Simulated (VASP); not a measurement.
# A VASP study of BaTiO3 (Barioperovskite) (r2SCAN): structure first, properties next, part 4 of 5

Wanted: the relaxed cell of BaTiO3 (Barioperovskite) and its properties. The start is a cell from a database of measured crystal structures.

VASP 6.6.1; r2SCAN; plane waves and PAW (Ba_sv, Ti_sv, O).

So far, gap on the k-mesh (eV): step 2 (relaxing cell and atoms (r2SCAN)) 2.73; step 3 (second relaxation) 2.73; step 4 (single point with fields (r2SCAN)) 2.73; step 6 (total and projected DOS (r2SCAN)) 2.66. The relaxed cell has a, b, c = 3.980, 5.734, 5.763 Å (conventional setting).

### Step 7. Vibrations at Γ (r2SCAN)

Zone-centre modes test whether the atoms sit at a minimum within this cell. IBRION = 6 takes the force constants from differences of forces between displaced cells, so the forces must be tight.

INCAR

```
SYSTEM = BaTiO3
PREC = Accurate
ENCUT = 520
EDIFF = 1E-08
NELM = 100
ISMEAR = 0
SIGMA = 0.05
LREAL = .FALSE.
ALGO = Normal
METAGGA = R2SCAN
LASPH = .TRUE.
NBANDS = 26
LORBIT = 11
LWAVE = .FALSE.
LCHARG = .FALSE.
KPAR = 4
IBRION = 6
NFREE = 2
POTIM = 0.015
ISIF = 2
NSW = 1
```

POSCAR

```
BaTiO3
1.0
    3.9800582646      0.0000000000      0.0000000000
    0.0000000000      2.8671609550      2.8814086414
    0.0000000000     -2.8671609550      2.8814086414
Ba Ti O
1 1 3
Direct
    0.0000000000      0.0075936221      0.0075936221
    0.5000000000      0.5231443017      0.5231443017
    0.0000000000      0.4910629772      0.4910629772
    0.5000000000      0.4943383536      0.9807407453
    0.5000000000      0.9807407453      0.4943383536
```

KPOINTS

```
Automatic mesh
0
Gamma
5 5 5
0 0 0
```

PAW data sets: Ba_sv, Ti_sv and O (PBE family, release 64).

On the command line:

```bash
$ mpirun -np 4 vasp_std
```

The log of the run:

```text
[... set-up lines as in an earlier step ...]
 entering main loop
       N       E                     dE             d eps       ncg     rms          rms(c)
[... 14 cycles as in an earlier step ...]
DAV:  15    -0.742717678059E+02    0.28635E-05   -0.82480E-06  1816   0.274E-02    0.674E-03
DAV:  16    -0.742717668305E+02    0.97539E-06   -0.59806E-06  2192   0.182E-02    0.363E-03
DAV:  17    -0.742717665542E+02    0.27626E-06   -0.16153E-06  1696   0.831E-03    0.215E-03
DAV:  18    -0.742717664577E+02    0.96522E-07   -0.18685E-07  1808   0.425E-03    0.422E-04
DAV:  19    -0.742717664876E+02   -0.29876E-07   -0.13335E-08  1194   0.992E-04    0.976E-05
DAV:  20    -0.742717664902E+02   -0.26016E-08   -0.37484E-09   852   0.450E-04
   1 F= -.74271766E+02 E0= -.74271766E+02  d E =-.468101E-21
 Found    12 degrees of freedom:
 Finite differences POTIM= 0.01500 DOF=  12
 bond charge predicted
       N       E                     dE             d eps       ncg     rms          rms(c)
DAV:   1    -0.742680895325E+02    0.36770E-02   -0.35329E-01  2064   0.204E+00    0.122E-01
DAV:   2    -0.742709534748E+02   -0.28639E-02   -0.86081E-03  2328   0.474E-01    0.548E-02
DAV:   3    -0.742710020106E+02   -0.48536E-04   -0.13904E-04  2866   0.669E-02    0.302E-02
DAV:   4    -0.742710094964E+02   -0.74858E-05   -0.16928E-05  2206   0.307E-02    0.488E-03
DAV:   5    -0.742710100308E+02   -0.53444E-06   -0.31301E-06  2502   0.108E-02    0.190E-03
DAV:   6    -0.742710100383E+02   -0.74888E-08   -0.22954E-07  2612   0.393E-03    0.658E-04
DAV:   7    -0.742710100301E+02    0.82146E-08   -0.31176E-08  2060   0.167E-03
   2 F= -.74271010E+02 E0= -.74271010E+02  d E =-.425614E-21
[... from here on, the cycles between the ionic steps are left out ...]
   3 F= -.74271010E+02 E0= -.74271010E+02  d E =-.424514E-21
   4 F= -.74271033E+02 E0= -.74271033E+02  d E =-.269927E-21
   5 F= -.74271033E+02 E0= -.74271033E+02  d E =-.269827E-21
   6 F= -.74271017E+02 E0= -.74271017E+02  d E =-.416171E-21
   7 F= -.74271034E+02 E0= -.74271034E+02  d E =-.528712E-21
   8 F= -.74271530E+02 E0= -.74271530E+02  d E =-.220554E-21
   9 F= -.74271531E+02 E0= -.74271531E+02  d E =-.220397E-21
  10 F= -.74270712E+02 E0= -.74270712E+02  d E =-.180741E-24
  11 F= -.74270712E+02 E0= -.74270712E+02  d E =-.180698E-24
  12 F= -.74270351E+02 E0= -.74270351E+02  d E =-.469012E-21
  13 F= -.74270554E+02 E0= -.74270554E+02  d E =-.584540E-21
  14 F= -.74271037E+02 E0= -.74271037E+02  d E =-.276281E-21
  15 F= -.74271036E+02 E0= -.74271036E+02  d E =-.274507E-21
  16 F= -.74271103E+02 E0= -.74271103E+02  d E =-.124220E-21
  17 F= -.74271103E+02 E0= -.74271103E+02  d E =-.124470E-21
  18 F= -.74271164E+02 E0= -.74271164E+02  d E =-.203210E-24
  19 F= -.74270960E+02 E0= -.74270960E+02  d E =-.297395E-21
  20 F= -.74271090E+02 E0= -.74271090E+02  d E =-.291413E-21
  21 F= -.74271090E+02 E0= -.74271090E+02  d E =-.290620E-21
  22 F= -.74270745E+02 E0= -.74270745E+02  d E =-.291087E-21
  23 F= -.74270694E+02 E0= -.74270694E+02  d E =-.205016E-24
  24 F= -.74270838E+02 E0= -.74270838E+02  d E =-.311200E-21
 Finite differences progress:
  Degree of freedom:  12/ 12
  Displacement:        1/  2
  Total:              23/ 24
 bond charge predicted
       N       E                     dE             d eps       ncg     rms          rms(c)
DAV:   1    -0.742722981038E+02   -0.14605E-02   -0.45433E+00  2028   0.118E+01    0.297E-01
DAV:   2    -0.742712627642E+02    0.10353E-02   -0.60215E-02  2202   0.168E+00    0.279E-01
DAV:   3    -0.742709138670E+02    0.34890E-03   -0.30944E-03  2932   0.408E-01    0.140E-01
DAV:   4    -0.742707463008E+02    0.16757E-03   -0.13040E-03  2306   0.287E-01    0.513E-02
DAV:   5    -0.742707694653E+02   -0.23164E-04   -0.23542E-04  2302   0.119E-01    0.256E-02
DAV:   6    -0.742707700630E+02   -0.59774E-06   -0.23323E-05  2650   0.367E-02    0.150E-02
DAV:   7    -0.742707723360E+02   -0.22730E-05   -0.10887E-05  2670   0.282E-02    0.532E-03
DAV:   8    -0.742707718255E+02    0.51053E-06   -0.27804E-06  2404   0.130E-02    0.224E-03
DAV:   9    -0.742707718810E+02   -0.55507E-07   -0.11152E-06  2200   0.703E-03    0.123E-03
DAV:  10    -0.742707718794E+02    0.15912E-08   -0.12835E-07  2272   0.307E-03    0.504E-04
DAV:  11    -0.742707718850E+02   -0.56375E-08   -0.27154E-08  1878   0.113E-03
  25 F= -.74270772E+02 E0= -.74270772E+02  d E =-.398253E-21
 Finite differences progress:
  Degree of freedom:  12/ 12
  Displacement:        2/  2
  Total:              24/ 24
```

Elapsed: 12 min, on 4 MPI ranks of Intel Xeon Platinum 8559C (Emerald Rapids), shared host; peak memory 1.2 GiB.

From OUTCAR (step 7):

```text
   NELECT =      40.0000    total number of electrons

 E-fermi :   3.5136

 k-point     1 :       0.0000    0.0000    0.0000
  band No.  band energies     occupation
    ...
     16       1.9622      2.00000
     17       2.1851      2.00000
     18       2.7743      2.00000
     19       2.7849      2.00000
     20       2.8573      2.00000
     21       5.9479      0.00000
     22       6.1316      0.00000
     23       6.2367      0.00000
     24       7.9350      0.00000
     25       8.0165      0.00000
    ...

  Total        0.0013974      0.0839000      0.1266451      0.0000000     -0.0828821      0.0000000
  in kB        0.0340463      2.0440730      3.0854803      0.0000000     -2.0192726      0.0000000
  external PRESSURE =       1.7211998 kB  Pullay stress =       0.0000000 kB

 POSITION                                       TOTAL-FORCE (eV/Angst)
 -----------------------------------------------------------------------------------
      0.00000      0.00000      0.04376         0.000000      0.001224     -0.016735
      1.99003      0.00000      3.01479         0.000000      0.000086     -0.052881
      0.00000      0.00000      2.82991         0.000000      0.035068     -0.022055
      1.99003     -1.39459      4.23531         0.000000     -0.043302      0.130702
      1.99003      1.39459      4.25031         0.000000      0.006923     -0.039030
 -----------------------------------------------------------------------------------
    total drift:                               -0.000000     -0.001137      0.008209

  FREE ENERGIE OF THE ION-ELECTRON SYSTEM (eV)
  ---------------------------------------------------
  free  energy   TOTEN  =       -74.2707718850 eV

  energy  without entropy=      -74.2707718850  energy(sigma->0) =      -74.27077189

 Eigenvectors and eigenvalues of the dynamical matrix
 ----------------------------------------------------

   1 f  =   16.137099 THz   101.392381 2PiTHz  538.275672 cm-1    66.737648 meV
             X         Y         Z           dx          dy          dz
      0.000000  0.000000  0.043761     0.000000    0.000000   -0.003227
      1.990029  0.000000  3.014785    -0.000000    0.000000   -0.088319
      0.000000  0.000000  2.829906    -0.000000    0.000000   -0.349891
      1.990029 -1.394594  4.250306     0.000000   -0.606952    0.257860
      1.990029  1.394594  4.250306    -0.000000    0.606952    0.257860

   2 f  =   14.544875 THz    91.388148 2PiTHz  485.164822 cm-1    60.152744 meV
             X         Y         Z           dx          dy          dz
      0.000000  0.000000  0.043761     0.000000    0.009217    0.000000
      1.990029  0.000000  3.014785    -0.000000   -0.018933    0.000000
      0.000000  0.000000  2.829906    -0.000000    0.448833   -0.000000
      1.990029 -1.394594  4.250306     0.000000   -0.223850    0.590715
      1.990029  1.394594  4.250306     0.000000   -0.223850   -0.590715

   3 f  =   14.093891 THz    88.554526 2PiTHz  470.121587 cm-1    58.287622 meV
             X         Y         Z           dx          dy          dz
      0.000000  0.000000  0.043761     0.007085    0.000000   -0.000000
      1.990029  0.000000  3.014785    -0.160946    0.000000   -0.000000
      0.000000  0.000000  2.829906    -0.708094   -0.000000   -0.000000
      1.990029 -1.394594  4.250306     0.486132    0.000000   -0.000000
      1.990029  1.394594  4.250306     0.486132    0.000000    0.000000

   4 f  =    9.729527 THz    61.132424 2PiTHz  324.542100 cm-1    40.238074 meV
             X         Y         Z           dx          dy          dz
      0.000000  0.000000  0.043761    -0.000000    0.000000    0.028755
      1.990029  0.000000  3.014785     0.000000    0.000000   -0.683034
      0.000000  0.000000  2.829906     0.000000    0.000000    0.169227
      1.990029 -1.394594  4.250306    -0.000000    0.197002    0.461725
      1.990029  1.394594  4.250306     0.000000   -0.197002    0.461725

[...]
X         Y         Z           dx          dy          dz
      0.000000  0.000000  0.043761    -0.000000   -0.077454   -0.000000
      1.990029  0.000000  3.014785    -0.000000    0.741402    0.000000
      0.000000  0.000000  2.829906     0.000000   -0.534901   -0.000000
      1.990029 -1.394594  4.250306    -0.000000   -0.254764    0.119156
      1.990029  1.394594  4.250306     0.000000   -0.254764   -0.119156

   9 f  =    5.350606 THz    33.618848 2PiTHz  178.476998 cm-1    22.128318 meV
             X         Y         Z           dx          dy          dz
      0.000000  0.000000  0.043761    -0.645402    0.000000   -0.000000
      1.990029  0.000000  3.014785     0.537801   -0.000000    0.000000
      0.000000  0.000000  2.829906     0.306089   -0.000000    0.000000
      1.990029 -1.394594  4.250306     0.316652   -0.000000    0.000000
      1.990029  1.394594  4.250306     0.316652   -0.000000    0.000000

  10 f  =    5.305351 THz    33.334502 2PiTHz  176.967450 cm-1    21.941158 meV
             X         Y         Z           dx          dy          dz
      0.000000  0.000000  0.043761     0.000000   -0.000000   -0.639773
      1.990029  0.000000  3.014785    -0.000000    0.000000    0.501546
      0.000000  0.000000  2.829906    -0.000000    0.000000    0.357164
      1.990029 -1.394594  4.250306    -0.000000    0.000444    0.325251
      1.990029  1.394594  4.250306    -0.000000   -0.000444    0.325251

  11 f  =    5.227560 THz    32.845725 2PiTHz  174.372618 cm-1    21.619439 meV
             X         Y         Z           dx          dy          dz
      0.000000  0.000000  0.043761    -0.000000   -0.637546    0.000000
      1.990029  0.000000  3.014785     0.000000    0.454459   -0.000000
      0.000000  0.000000  2.829906     0.000000    0.394401   -0.000000
      1.990029 -1.394594  4.250306     0.000000    0.340072   -0.008709
      1.990029  1.394594  4.250306     0.000000    0.340072    0.008709

  12 f/i=    0.021579 THz     0.135587 2PiTHz    0.719811 cm-1     0.089245 meV
             X         Y         Z           dx          dy          dz
      0.000000  0.000000  0.043761     0.000000   -0.000000   -0.767601
      1.990029  0.000000  3.014785     0.000000   -0.000000   -0.451966
      0.000000  0.000000  2.829906     0.000000   -0.000000   -0.263208
      1.990029 -1.394594  4.250306     0.000000   -0.000498   -0.261951
      1.990029  1.394594  4.250306     0.000000    0.000498   -0.261951

  13 f/i=    0.037458 THz     0.235358 2PiTHz    1.249475 cm-1     0.154915 meV
             X         Y         Z           dx          dy          dz
      0.000000  0.000000  0.043761    -0.000000    0.766419   -0.000000
      1.990029  0.000000  3.014785    -0.000000    0.451319   -0.000000
      0.000000  0.000000  2.829906    -0.000000    0.263582   -0.000000
      1.990029 -1.394594  4.250306    -0.000000    0.264040    0.001175
      1.990029  1.394594  4.250306    -0.000000    0.264040   -0.001175

  14 f/i=    0.037909 THz     0.238190 2PiTHz    1.264514 cm-1     0.156780 meV
             X         Y         Z           dx          dy          dz
      0.000000  0.000000  0.043761     0.763808    0.000000    0.000000
      1.990029  0.000000  3.014785     0.457507    0.000000    0.000000
      0.000000  0.000000  2.829906     0.263877    0.000000    0.000000
      1.990029 -1.394594  4.250306     0.262348    0.000000    0.000000
      1.990029  1.394594  4.250306     0.262348    0.000000    0.000000

  15 f/i=    2.261812 THz    14.211385 2PiTHz   75.445933 cm-1     9.354099 meV
             X         Y         Z           dx          dy          dz
      0.000000  0.000000  0.043761    -0.001754   -0.000000   -0.000000
      1.990029  0.000000  3.014785     0.689605   -0.000000   -0.000000
      0.000000  0.000000  2.829906    -0.579035   -0.000000   -0.000000
      1.990029 -1.394594  4.250306    -0.307540   -0.000000   -0.000000
      1.990029  1.394594  4.250306    -0.307540   -0.000000   -0.000000

 ELASTIC MODULI CONTR FROM IONIC RELAXATION (kBar)
 Direction    XX          YY          ZZ          XY          YZ          ZX
 --------------------------------------------------------------------------------
 XX         -95.3295   -109.1399   -122.6938     -0.0000      0.0000     -0.0000
 YY        -109.1399   -846.2073   -848.3795      0.0000      0.0000      0.0000
 ZZ        -122.6938   -848.3795   -994.1743      0.0000      0.0000     -0.0000
 XY          -0.0000      0.0000      0.0000     -2.5973     -0.0000      0.0000
 YZ           0.0000     -0.0000      0.0000     -0.0000   -777.7410     -0.0000
 ZX          -0.0000      0.0000     -0.0000      0.0000     -0.0000    -20.1547
 --------------------------------------------------------------------------------

[... 8 parts as in an earlier step ...]

[... 9 further parts left out ...]
```

CONTCAR:

```
BaTiO3
   1.00000000000000
     3.9800582645999998    0.0000000000000000    0.0000000000000000
     0.0000000000000000    2.8671609550000001    2.8814086414000002
     0.0000000000000000   -2.8671609550000001    2.8814086414000002
  Ba              Ti              O
     1     1     3
Direct
     0.0000000000000000    0.0075936221000035    0.0075936221000035
     0.5000000000000000    0.5231443017000004    0.5231443017000004
     0.0000000000000000    0.4910629772000021    0.4910629772000021
     0.5000000000000001    0.4917354600387605    0.9781378517387573
     0.5000000000000000    0.9807407452999968    0.4943383535999999
```

The last energy, forces, stress and levels in OUTCAR belong to the last displaced cell, not to the cell of POSCAR.

Numbers from this step:

| Item | Value |
| --- | --- |
| bands | 26 |
| irreducible k points | 27 |
| pressure of the cell | -0.06166 GPa |
| largest force of the cell | 0.005387 eV/Å |

Transverse limit, no LO-TO splitting. Modes at Γ, with each element's share of the kinetic energy (negative means imaginary):

```
mode  frequency (cm⁻¹)  symmetry  Ba %  Ti %  O %
   1             -75.4         B     0    48   52
   2              -1.3  acoustic    58    21   21
   3              -1.2  acoustic    59    20   21
   4              -0.7  acoustic    59    20   21
   5             174.4         B    41    21   39
   6             177.0        A1    41    25   34
   7             178.5         B    42    29   29
   8             279.9         B     1    55   44
   9             296.4         B     0     4   96
  10             307.9        A2     0     0  100
  11             312.4        A1     0     7   93
  12             324.5        A1     0    47   53
  13             470.1         B     0     3   97
  14             485.2         B     0     0  100
  15             538.3        A1     0     1   99
```

Displacements in mode 1 (-75.4 cm⁻¹), the largest set to 1:
```
Ba1  0.00  0.00  0.00
Ti2  0.69  0.00  0.00
O3  -1.00  0.00  0.00
O4  -0.53  0.00  0.00
O5  -0.53  0.00  0.00
```

Displacements in mode 8 (279.9 cm⁻¹), the largest set to 1:
```
Ba1  0.00 -0.05  0.00
Ti2  0.00  0.80  0.00
O3   0.00 -1.00  0.00
O4   0.00 -0.48  0.22
O5   0.00 -0.48 -0.22
```

The three acoustic modes lie within 1.3 cm⁻¹ of zero, but one optical mode is imaginary, so the cell is a saddle point and not a minimum. By the characters of their eigenvectors the optical modes sort into (cm⁻¹) Raman active: B 75i, B 174, A1 177, B 178, B 280, B 296, A2 308, A1 312, A1 325, B 470 and more; infrared active: B 75i, B 174, A1 177, B 178, B 280, B 296, A1 312, A1 325, B 470, B 485 and more. B labels carry no number here, since it depends on the setting of the axes.

(Continued in part 5 of 5.)

[Lines on the potential files, build, host, timing and source positions are cut from VASP's logs without a mark.]

[Logs are printed without paths, hosts, clocks, repeated set-up lines and the standing remarks that a program may print on its own settings, such as how far it seeks lower states.]

[Hosts, paths, dates, database ids (printed as entryN), source tags and the programs' standing remarks are cut or masked in the printed files.]

[A measured line is paired with the nearest computed mode of its activity, which favours agreement.]

[In band tables of VASP the shares of atoms and orbitals are scaled to a sum of 1 inside the atoms' spheres.]
